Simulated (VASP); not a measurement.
VASP runs on HfBe2 (space group P6/mmm) share one base input (LDA (Ceperley-Alder, Perdew-Zunger), plane waves, VASP's LDA PAW potentials (set 64)) and change the settings named in each case.

### POSCAR
```
HfBe2
1
    3.7795000000     0.0000000000     0.0000000000
   -1.8897500000     3.2731430000     0.0000000000
    0.0000000000     0.0000000000     3.1699600000
Hf Be
1 2
Direct
  0.0000000000   0.0000000000   0.0000000000
  0.3333330000   0.6666670000   0.5000000000
  0.6666670000   0.3333330000   0.5000000000
```

File KPOINTS:
```
Automatic mesh
0
Gamma
10 10 10
0 0 0
```

INCAR:
```
! general
SYSTEM  = HfBe2
PREC    = Accurate
ENCUT   = 300
LREAL   = .False.
LASPH   = .True.   ! aspherical one-centre terms

! electronic loop
EDIFF   = 1E-6
NELM    = 100
ALGO    = Normal   ! blocked Davidson
LMAXMIX = 6   ! l cut-off of mixed one-centre charges

! smearing
ISMEAR  = 0   ! Gaussian
SIGMA   = 0.05   ! width (eV)

! ions
ISIF    = 2   ! forces and stress, cell fixed

! output
LWAVE   = .False.
LCHARG  = .False.
```

POTCAR, in this order: Hf_pv Be (LDA.64 set). Program: vasp_std.

```
change                                                                                                                          E(σ→0) (eV/atom)  pressure (GPa)  −TS (eV)
------------------------------------------------------------------------------------------------------------------------------  ----------------  --------------  --------
base run                                                                                                                                 -6.4987           -5.84   -0.0024
GGA = PS, POTCAR Hf_pv Be (PBE.64 set)                                                                                                   -6.3235             ___   -0.0024
GGA_COMPAT = .FALSE., LNONCOLLINEAR = .TRUE., LSORBIT = .TRUE., MAGMOM = 0.0 0.0 0.0 0.0 0.0 0.0 0.0 0.0 0.0, program vasp_ncl           -6.7289           -5.94   -0.0028
KPOINTS 2×2×2 Γ-centred mesh                                                                                                             -6.5622           -6.32   -0.0096
```

Problem. Fill in the missing entries.

Solution. 
- GGA = PS, POTCAR Hf_pv Be (PBE.64 set), pressure (GPa): -2.41

Energies of different potentials or functionals have different zeros.  Unless said otherwise, spin-orbit coupling is left out, though it shifts the bands of the heavy elements here. At 300 eV the pressure can carry a Pulay error.

Left out are runs that ran out of time, are held back, or changed the cell or the kind of run, fixed moments of cells without a moment, rows past the twelfth, gaps on odd meshes, pressures of charged cells and columns that move by less than the noise.

The structure comes from a computed database's HfBe2 entry (P6/mmm); how it stands against other phases isn't given here. The cell was not relaxed at this level.
